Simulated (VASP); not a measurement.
VASP runs on MnSb (NiAs type) share one base input (PBE GGA, plane waves, VASP's PBE PAW potentials (set 64)) and change the settings named in each case.

**KPOINTS**
```
Automatic
0
Gamma
8 8 5
```

**INCAR**
```
SYSTEM = MnSb
PREC = Accurate
ENCUT = 400
EDIFF = 1E-6
NELM = 100
ALGO = Normal
LREAL = .FALSE.
LASPH = .TRUE.
ISMEAR = 1
SIGMA = 0.1
GGA = PE
LMAXMIX = 4
ISPIN = 2
MAGMOM = 3.6 3.6 0.0 0.0
LORBIT = 10
LWAVE = .FALSE.
LCHARG = .FALSE.
ISIF = 2
```

File POSCAR:
```
MnSb
4.21260
  0.5000000000  -0.8660254949   0.0000000000
  0.5000000000   0.8660254949   0.0000000000
  0.0000000000   0.0000000000   1.4019370460
Mn Sb
2 2
Direct
  0.0000000000   0.0000000000   0.5000000000
  0.0000000000   0.0000000000   0.0000000000
  0.3333330000   0.6666670000   0.2500000000
  0.6666670000   0.3333330000   0.7500000000
```

POTCAR, in this order: Mn_pv Sb (PBE.64 set). Program: vasp_std.

| change | E(σ→0) (eV/atom) | pressure (GPa) | moment (μB) | −TS (eV) | plane waves |
|---|---|---|---|---|---|
| base run | -6.5485 | -5.37 | 7.08 | -0.0004 | 1663 |
| ENCUT = 150 | -0.6156 | -341.01 | 6.74 | -0.0025 | 384 |
| ENCUT = 350 | -6.5505 | -5.16 | 7.08 | -0.0004 | 1367 |
| ENCUT = 500 | -6.5491 | -5.04 | 7.08 | -0.0004 | 2338 |
| ENCUT = 550 | -6.5491 | -5.00 | 7.08 | -0.0004 | 2674 |
| ENCUT = 650 | -6.5490 | -5.04 | 7.08 | -0.0004 | 3433 |
| ENCUT = 700 | -6.5491 | -5.03 | 7.08 | -0.0004 | 3846 |
| ENCUT = 750 | -6.5492 | -5.01 | 7.08 | -0.0004 | 4280 |
 The moments were started parallel, and other spin orders were not tried in this run. Unless said otherwise, spin-orbit coupling is left out, though it shifts the bands of the heavy elements here.

Left out are runs that ran out of time, are held back, or changed the cell or the kind of run, fixed moments of cells without a moment, rows past the twelfth, gaps on odd meshes, pressures of charged cells and columns that move by less than the noise.

The compound is MnSb in the NiAs type structure. The cell was not relaxed at this level.
